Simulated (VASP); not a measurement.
Consider the following.

```
SrSe
1.0
    0.00000     3.12000     3.12000
    3.12000     0.00000     3.12000
    3.12000     3.12000     0.00000
Sr Se
1 1
Direct
  0.00000   0.00000   0.00000
  0.50000   0.50000   0.50000
```
Cell charge +0.5.

These are PBE GGA, VASP's PBE PAW potentials (set 64) (plane waves; VASP) values and carry that method's errors. Numerical set-up: NELECT = 15.5, 400 eV cut-off, 7×7×7 Γ-centred mesh, Gaussian smearing of 0.050 eV, potentials Sr_sv Se.

The cell is charged, with a uniform compensating background.

Question: Give the stress tensor in GPa (positive for a compressed cell).

Answer: 
```
-5.70   0.00   0.00
 0.00  -5.70   0.00
 0.00   0.00  -5.70
```
The pressure is its mean diagonal, -5.70 GPa.

The compound is SrSe in the rock salt structure. The cell was not relaxed at this level. The run is one of a series of settings (NELECT = 15.5 against the base run), some of them coarse on purpose.
